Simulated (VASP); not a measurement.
All values below come from PBE GGA, VASP's PBE PAW potentials (set 64) (plane waves; VASP).

A VASP calculation is set up with these files.

**INCAR**
```
# general
SYSTEM  = Zn36O35P
PREC    = Normal
ENCUT   = 400   # plane-wave cut-off (eV)
LREAL   = Auto
LASPH   = .TRUE.   # aspherical one-centre terms
ISYM    = 0
NELECT  = 648.0

# electronic loop
EDIFF   = 1E-5
NELM    = 100
NELMIN  = 4
ALGO    = Fast
LMAXMIX = 4   # l cut-off of mixed one-centre charges

# smearing
ISMEAR  = 0   # Gaussian
SIGMA   = 0.05   # width (eV)

# functional
GGA     = PE   # PBE

# ions
IBRION  = 2
NSW     = 60
ISIF    = 2   # forces and stress, cell fixed
EDIFFG  = -0.03   # ionic stop

# output
LWAVE   = .FALSE.
LCHARG  = .FALSE.
```

### POSCAR
```
Zn36O35P
1
    4.9323206922    -8.5430313976     0.0000000000
    4.9323206922     8.5430313976     0.0000000000
    0.0000000000     0.0000000000    10.5847753715
Zn O P
36 35 1
Direct
  0.2222220000   0.1111110000   0.2500000000
  0.1111110000   0.2222220000   0.0000000000
  0.2222220000   0.1111110000   0.7500000000
  0.1111110000   0.2222220000   0.5000000000
  0.2222220000   0.4444440000   0.2500000000
  0.1111110000   0.5555560000   0.0000000000
  0.2222220000   0.4444440000   0.7500000000
  0.1111110000   0.5555560000   0.5000000000
  0.2222220000   0.7777780000   0.2500000000
  0.1111110000   0.8888890000   0.0000000000
  0.2222220000   0.7777780000   0.7500000000
  0.1111110000   0.8888890000   0.5000000000
  0.5555560000   0.1111110000   0.2500000000
  0.4444440000   0.2222220000   0.0000000000
  0.5555560000   0.1111110000   0.7500000000
  0.4399390000   0.2204020000   0.5044640000
  0.5571130000   0.4459570000   0.2461390000
  0.4444440000   0.5555560000   0.0000000000
  0.5555560000   0.4444440000   0.7500000000
  0.4409530000   0.5487960000   0.4999970000
  0.5555560000   0.7777780000   0.2500000000
  0.4444440000   0.8888890000   0.0000000000
  0.5555560000   0.7777780000   0.7500000000
  0.4444440000   0.8888890000   0.5000000000
  0.8888890000   0.1111110000   0.2500000000
  0.7777780000   0.2222220000   0.0000000000
  0.8888890000   0.1111110000   0.7500000000
  0.7777780000   0.2222220000   0.5000000000
  0.8888890000   0.4444440000   0.2500000000
  0.7777780000   0.5555560000   0.0000000000
  0.8888890000   0.4444440000   0.7500000000
  0.7833130000   0.5577550000   0.5017250000
  0.8888890000   0.7777780000   0.2500000000
  0.7777780000   0.8888890000   0.0000000000
  0.8888890000   0.7777780000   0.7500000000
  0.7777780000   0.8888890000   0.5000000000
  0.2222220000   0.1111110000   0.4410000000
  0.1111110000   0.2222220000   0.1910000000
  0.2222220000   0.1111110000   0.9410000000
  0.1111110000   0.2222220000   0.6910000000
  0.2222220000   0.4444440000   0.4410000000
  0.1111110000   0.5555560000   0.1910000000
  0.2222220000   0.4444440000   0.9410000000
  0.1111110000   0.5555560000   0.6910000000
  0.2222220000   0.7777780000   0.4410000000
  0.1111110000   0.8888890000   0.1910000000
  0.2222220000   0.7777780000   0.9410000000
  0.1111110000   0.8888890000   0.6910000000
  0.5555560000   0.1111110000   0.4410000000
  0.4444440000   0.2222220000   0.1910000000
  0.5555560000   0.1111110000   0.9410000000
  0.4444440000   0.2222220000   0.6910000000
  0.4444440000   0.5555560000   0.1910000000
  0.5555560000   0.4444440000   0.9410000000
  0.4444440000   0.5555560000   0.6910000000
  0.5555560000   0.7777780000   0.4410000000
  0.4444440000   0.8888890000   0.1910000000
  0.5555560000   0.7777780000   0.9410000000
  0.4444440000   0.8888890000   0.6910000000
  0.8888890000   0.1111110000   0.4410000000
  0.7777780000   0.2222220000   0.1910000000
  0.8888890000   0.1111110000   0.9410000000
  0.7777780000   0.2222220000   0.6910000000
  0.8888890000   0.4444440000   0.4410000000
  0.7777780000   0.5555560000   0.1910000000
  0.8888890000   0.4444440000   0.9410000000
  0.7777780000   0.5555560000   0.6910000000
  0.8888890000   0.7777780000   0.4410000000
  0.7777780000   0.8888890000   0.1910000000
  0.8888890000   0.7777780000   0.9410000000
  0.7777780000   0.8888890000   0.6910000000
  0.5579820000   0.4449110000   0.4448910000
```

**KPOINTS**
```
K-points
0
Gamma
  1 1 1
0 0 0
```

POTCAR, in this order: Zn O P (PBE.64 set). Program: vasp_gam.

The resulting files:

**OSZICAR**
```
...
RMM:   4    -0.313616511327E+03    0.10837E-02   -0.67967E-03   784   0.172E-01    0.541E-01
RMM:   5    -0.313615056464E+03    0.14549E-02   -0.14246E-03   776   0.844E-02    0.237E-01
RMM:   6    -0.313614706893E+03    0.34957E-03   -0.15719E-03   779   0.699E-02    0.114E-01
RMM:   7    -0.313614693322E+03    0.13571E-04   -0.32019E-04   778   0.386E-02    0.744E-02
RMM:   8    -0.313614667692E+03    0.25630E-04   -0.79545E-05   683   0.184E-02    0.287E-02
RMM:   9    -0.313614659268E+03    0.84241E-05   -0.24769E-05   504   0.950E-03
   7 F= -.31361466E+03 E0= -.31358618E+03  d E =-.828760E-01
       N       E                     dE             d eps       ncg     rms          rms(c)
DAV:   1    -0.313612431247E+03    0.22364E-02   -0.18476E+01   824   0.819E+00    0.795E-01
RMM:   2    -0.313650300001E+03   -0.37869E-01   -0.35592E-01   776   0.123E+00    0.103E+00
RMM:   3    -0.313648582714E+03    0.17173E-02   -0.46351E-02   776   0.473E-01    0.572E-01
RMM:   4    -0.313646860343E+03    0.17224E-02   -0.71367E-03   783   0.181E-01    0.438E-01
RMM:   5    -0.313645677380E+03    0.11830E-02   -0.14070E-03   776   0.882E-02    0.216E-01
RMM:   6    -0.313645295774E+03    0.38161E-03   -0.16528E-03   782   0.708E-02    0.967E-02
RMM:   7    -0.313645267122E+03    0.28652E-04   -0.29413E-04   768   0.380E-02    0.413E-02
RMM:   8    -0.313645264035E+03    0.30864E-05   -0.67615E-05   666   0.165E-02
   8 F= -.31364526E+03 E0= -.31361809E+03  d E =-.306048E-01
       N       E                     dE             d eps       ncg     rms          rms(c)
DAV:   1    -0.313631937883E+03    0.13329E-01   -0.10365E+01   832   0.612E+00    0.600E-01
RMM:   2    -0.313652720566E+03   -0.20783E-01   -0.20082E-01   776   0.923E-01    0.700E-01
RMM:   3    -0.313652359850E+03    0.36072E-03   -0.26271E-02   776   0.356E-01    0.424E-01
RMM:   4    -0.313651472355E+03    0.88750E-03   -0.39996E-03   783   0.136E-01    0.324E-01
RMM:   5    -0.313650805019E+03    0.66734E-03   -0.80018E-04   776   0.663E-02    0.160E-01
RMM:   6    -0.313650595904E+03    0.20912E-03   -0.85607E-04   782   0.510E-02    0.649E-02
RMM:   7    -0.313650586520E+03    0.93837E-05   -0.15965E-04   741   0.274E-02    0.253E-02
RMM:   8    -0.313650585069E+03    0.14513E-05   -0.34424E-05   541   0.125E-02
   9 F= -.31365059E+03 E0= -.31362449E+03  d E =-.359258E-01
       N       E                     dE             d eps       ncg     rms          rms(c)
DAV:   1    -0.313639290356E+03    0.11296E-01   -0.19619E+01   824   0.840E+00    0.653E-01
RMM:   2    -0.313669056977E+03   -0.29767E-01   -0.31678E-01   776   0.115E+00    0.461E-01
RMM:   3    -0.313671548591E+03   -0.24916E-02   -0.40743E-02   776   0.435E-01    0.426E-01
RMM:   4    -0.313670663774E+03    0.88482E-03   -0.52097E-03   783   0.160E-01    0.302E-01
RMM:   5    -0.313670168125E+03    0.49565E-03   -0.11632E-03   779   0.761E-02    0.218E-01
RMM:   6    -0.313669695068E+03    0.47306E-03   -0.96281E-04   777   0.558E-02    0.701E-02
RMM:   7    -0.313669698132E+03   -0.30641E-05   -0.30916E-04   777   0.348E-02    0.356E-02
RMM:   8    -0.313669695736E+03    0.23956E-05   -0.46452E-05   603   0.158E-02
  10 F= -.31366970E+03 E0= -.31364382E+03  d E =-.191107E-01
       N       E                     dE             d eps       ncg     rms          rms(c)
DAV:   1    -0.313657270181E+03    0.12428E-01   -0.97299E+00   832   0.591E+00    0.458E-01
RMM:   2    -0.313672111103E+03   -0.14841E-01   -0.15799E-01   776   0.809E-01    0.316E-01
RMM:   3    -0.313673277356E+03   -0.11663E-02   -0.20024E-02   776   0.306E-01    0.294E-01
RMM:   4    -0.313672905324E+03    0.37203E-03   -0.25669E-03   783   0.113E-01    0.207E-01
RMM:   5    -0.313672686002E+03    0.21932E-03   -0.58002E-04   777   0.535E-02    0.158E-01
RMM:   6    -0.313672442375E+03    0.24363E-03   -0.45709E-04   776   0.386E-02    0.463E-02
RMM:   7    -0.313672446842E+03   -0.44667E-05   -0.15605E-04   740   0.244E-02    0.252E-02
RMM:   8    -0.313672445504E+03    0.13379E-05   -0.22907E-05   491   0.112E-02
  11 F= -.31367245E+03 E0= -.31364671E+03  d E =-.218604E-01
       N       E                     dE             d eps       ncg     rms          rms(c)
DAV:   1    -0.313661707037E+03    0.10740E-01   -0.13615E+01   808   0.698E+00    0.653E-01
RMM:   2    -0.313695655299E+03   -0.33948E-01   -0.24333E-01   776   0.100E+00    0.992E-01
RMM:   3    -0.313684515788E+03    0.11140E-01   -0.33511E-02   776   0.400E-01    0.301E-01
RMM:   4    -0.313684246019E+03    0.26977E-03   -0.40220E-03   780   0.140E-01    0.241E-01
RMM:   5    -0.313684018908E+03    0.22711E-03   -0.10323E-03   776   0.735E-02    0.181E-01
RMM:   6    -0.313683769905E+03    0.24900E-03   -0.10036E-03   778   0.566E-02    0.391E-02
RMM:   7    -0.313683769771E+03    0.13331E-06   -0.13423E-04   749   0.289E-02    0.197E-02
RMM:   8    -0.313683765703E+03    0.40688E-05   -0.27737E-05   506   0.100E-02
  12 F= -.31368377E+03 E0= -.31365725E+03  d E =-.113202E-01
       N       E                     dE             d eps       ncg     rms          rms(c)
DAV:   1    -0.313682692198E+03    0.10776E-02   -0.94040E-01   864   0.183E+00    0.171E-01
RMM:   2    -0.313685165134E+03   -0.24729E-02   -0.16964E-02   776   0.265E-01    0.317E-01
RMM:   3    -0.313684296391E+03    0.86874E-03   -0.23384E-03   776   0.105E-01    0.877E-02
RMM:   4    -0.313684266732E+03    0.29659E-04   -0.27442E-04   775   0.370E-02    0.622E-02
RMM:   5    -0.313684255826E+03    0.10906E-04   -0.79619E-05   702   0.201E-02    0.515E-02
RMM:   6    -0.313684235933E+03    0.19893E-04   -0.67288E-05   672   0.149E-02    0.100E-02
RMM:   7    -0.313684235690E+03    0.24297E-06   -0.99091E-06   455   0.769E-03
  13 F= -.31368424E+03 E0= -.31365752E+03  d E =-.117902E-01
       N       E                     dE             d eps       ncg     rms          rms(c)
DAV:   1    -0.313682909003E+03    0.13269E-02   -0.48349E+00   808   0.413E+00    0.350E-01
RMM:   2    -0.313688482467E+03   -0.55735E-02   -0.59645E-02   776   0.527E-01    0.319E-01
RMM:   3    -0.313688565463E+03   -0.82995E-04   -0.79108E-03   776   0.195E-01    0.210E-01
RMM:   4    -0.313688494369E+03    0.71094E-04   -0.10994E-03   778   0.745E-02    0.178E-01
RMM:   5    -0.313688333559E+03    0.16081E-03   -0.30790E-04   777   0.383E-02    0.127E-01
RMM:   6    -0.313688191066E+03    0.14249E-03   -0.25388E-04   776   0.306E-02    0.302E-02
RMM:   7    -0.313688191259E+03   -0.19331E-06   -0.69342E-05   692   0.170E-02
  14 F= -.31368819E+03 E0= -.31366171E+03  d E =-.395557E-02
       N       E                     dE             d eps       ncg     rms          rms(c)
DAV:   1    -0.313688192465E+03   -0.13993E-05   -0.34589E-04   808   0.409E-02    0.798E-03
RMM:   2    -0.313688192022E+03    0.44311E-06   -0.81512E-06   442   0.749E-03    0.526E-03
RMM:   3    -0.313688191767E+03    0.25514E-06   -0.17050E-06   433   0.336E-03    0.314E-03
RMM:   4    -0.313688191781E+03   -0.14013E-07   -0.62691E-07   353   0.168E-03
  15 F= -.31368819E+03 E0= -.31366179E+03  d E =-.395609E-02
       N       E                     dE             d eps       ncg     rms          rms(c)
DAV:   1    -0.313687298503E+03    0.89326E-03   -0.12069E+00   792   0.210E+00    0.202E-01
RMM:   2    -0.313689892308E+03   -0.25938E-02   -0.21222E-02   776   0.307E-01    0.312E-01
RMM:   3    -0.313689397948E+03    0.49436E-03   -0.29030E-03   776   0.118E-01    0.137E-01
RMM:   4    -0.313689317043E+03    0.80904E-04   -0.39048E-04   779   0.447E-02    0.936E-02
RMM:   5    -0.313689272807E+03    0.44236E-04   -0.93742E-05   725   0.225E-02    0.603E-02
RMM:   6    -0.313689246661E+03    0.26146E-04   -0.96512E-05   714   0.184E-02    0.154E-02
RMM:   7    -0.313689247125E+03   -0.46474E-06   -0.17118E-05   458   0.926E-03
  16 F= -.31368925E+03 E0= -.31366310E+03  d E =-.105534E-02
```

**OUTCAR**
```
------------------------ aborting loop because EDIFF is reached ----------------------------------------
  FORCE on cell =-STRESS in cart. coord.  units (eV):
  Direction    XX          YY          ZZ          XY          YZ          ZX
  --------------------------------------------------------------------------------------
  Total       -0.6565295     -0.2609421     -3.2954219     -0.0168376     -0.0033777     -0.0046798
  in kB       -1.1792066     -0.4686836     -5.9189771     -0.0302423     -0.0060668     -0.0084054
  external PRESSURE =      -2.5222891 kB  Pullay stress =       0.0000000 kB
  volume of cell :      892.02
      direct lattice vectors                 reciprocal lattice vectors
     4.932320692 -8.543031398  0.000000000     0.101372160 -0.058527234  0.000000000
     4.932320692  8.543031398  0.000000000     0.101372160  0.058527234  0.000000000
     0.000000000  0.000000000 10.584775371     0.000000000  0.000000000  0.094475316
  FREE ENERGIE OF THE ION-ELECTRON SYSTEM (eV)
  ---------------------------------------------------
  free  energy   TOTEN  =      -313.6892471254 eV

  energy  without entropy=     -313.6369539346  energy(sigma->0) =     -313.66310053

 reached required accuracy - stopping structural energy minimisation
```
(Selected blocks of OUTCAR.)

**CONTCAR**
```
Zn36O35P
   1.00000000000000
     4.9323206922000002   -8.5430313976000001    0.0000000000000000
     4.9323206922000002    8.5430313976000001    0.0000000000000000
     0.0000000000000000    0.0000000000000000   10.5847753714999993
  Zn              O               P
    36    35     1
Direct
     0.2261258231142250    0.1129899934877742    0.2504844563783090
     0.1098841670140170    0.2215715487675925    0.0041604609588120
     0.2169413789387749    0.1091058571575275    0.7535223637972682
     0.1119106093426113    0.2224445687155291    0.4986958645159283
     0.2262057727177795    0.4465040073360936    0.2503317855285543
     0.1112094016190721    0.5555679190673506    0.0036137246951316
     0.2172671772145604    0.4411755056553112    0.7533504642191100
     0.1124455239025114    0.5572903560258849    0.5023529304063223
     0.2222846493899280    0.7777670312254104    0.2506135725964954
     0.1112688264720854    0.8888252866143928    0.0039173915283855
     0.2222233149790248    0.7778508949536828    0.7532642380233873
     0.1122874936987339    0.8880433733082184    0.5023862564388000
     0.5532213726235906    0.1129343279535695    0.2504821058376104
     0.4439938574093347    0.2214291770275914    0.9903563189143777
     0.5585865139233906    0.1090118861155450    0.7534117348390874
     0.4327880795740288    0.1990519952346999    0.5115352537758376
     0.5559435121798209    0.4445051698036480    0.2284807253644388
     0.4440664493357430    0.5559134049599058    0.9903697870360211
     0.5558276051379312    0.4443396443731732    0.7392530774355898
     0.4331329450426670    0.5664409154502229    0.5111633689957215
     0.5533525531144186    0.7737290671422810    0.2503579477274999
     0.4444422429145102    0.8888556756392750    0.0037176565291585
     0.5585266479805039    0.7825328289326363    0.7532706116684820
     0.4426301285722380    0.8876247338399472    0.5023358345605210
     0.8885442820301297    0.1109958370504921    0.2527004723486136
     0.7782569817196923    0.2216916048473628    0.0042162828868741
     0.8885692048998609    0.1110496093249217    0.7507653681913656
     0.7767648875821039    0.2230777839893060    0.4986823146136637
     0.8872848674684346    0.4467870333188018    0.2504252538763805
     0.7788520043510360    0.5561699286675585    0.9903095543912898
     0.8910846935467807    0.4413408065751823    0.7533660857714882
     0.8012806848522744    0.5671881323802801    0.5115243119851527
     0.8872744882435319    0.7739887716825288    0.2504793180439475
     0.7782913284525914    0.8899646226259900    0.0040795534573818
     0.8910518062302176    0.7830523348579078    0.7533929964379993
     0.7769058187067726    0.8869865577656002    0.4987881863274289
     0.2161941450183650    0.1047036437208899    0.4396867377468029
     0.1111867940651404    0.2223000083607209    0.1930701195597715
     0.2180900448950954    0.1094439294179216    0.9412600002138192
     0.1099837630282138    0.2216503467569272    0.6888590403277486
     0.2163075039157782    0.4445119965264755    0.4395795135295392
     0.1112395181190277    0.5555152029285514    0.1918205769984613
     0.2182130994434157    0.4418107542703710    0.9410861405397724
     0.1118404645330245    0.5565094214809250    0.6912631723233046
     0.2222913298744188    0.7776237379299888    0.4404312783657032
     0.1112411483022719    0.8890060491344949    0.1920552711824688
     0.2223100516541344    0.7777655482848134    0.9421073713630598
     0.1116803069114030    0.8885110584526907    0.6912275662923013
     0.5545997017036688    0.1041539343048373    0.4397086847133659
     0.4413257857115565    0.2163146348708740    0.1776296618384348
     0.5579956712186264    0.1095452098934523    0.9411708458293092
     0.4399851721209253    0.2135641924490812    0.7008935151872990
     0.4415623562807991    0.5583569429766947    0.1776918345768358
     0.5557333619708843    0.4444969789807207    0.9326681857476368
     0.4402824273697168    0.5595091418725696    0.7005733362634680
     0.5549278713011745    0.7832952120191981    0.4395965912539312
     0.4445686998161089    0.8889431620309027    0.1919206520553393
     0.5580583542596169    0.7817812290241396    0.9410307259295415
     0.4435250566523420    0.8882865120725433    0.6912445037686686
     0.8882770719523383    0.1107231472303853    0.4414803511004757
     0.7774796234001077    0.2225197346063480    0.1931543535118932
     0.8887416407227050    0.1110928027630745    0.9405092616207686
     0.7780155764194396    0.2218801346930526    0.6888001640381145
     0.8959875737038592    0.4452353968554448    0.4396698831309371
     0.7840432770212700    0.5587993259302065    0.1775454492201941
     0.8904825920125652    0.4419217894390943    0.9411297004895495
     0.7865849940616809    0.5600044509972005    0.7008535111663305
     0.8956111668211357    0.7837635148300932    0.4396874169186022
     0.7775049014506216    0.8884543679657906    0.1930088833669406
     0.8906988765957099    0.7820608140623523    0.9411708053808890
     0.7780550762604578    0.8895852490525965    0.6888722176323975
     0.5561699071174824    0.4441612319413815    0.4396010467139748
```

At this cut-off the stress carries a Pulay error, which pulls relaxed volumes low. The cell is charged, with a uniform compensating background. The supercell is sampled at Γ alone, which is coarse: total energies, pressure and levels can be off, energies of defects by several tenths of an eV.

The cell is a supercell with a defect, built from ZnO (wurtzite): P_O, charge -1. The run is not spin-polarised, so no state with unpaired spins was tried. Three close levels at the Fermi level end partly filled (1.75, 1.74 and 0.51 electrons), so this is not the closed-shell state expected of a filled acceptor, and the energy and geometry depend on the smearing.
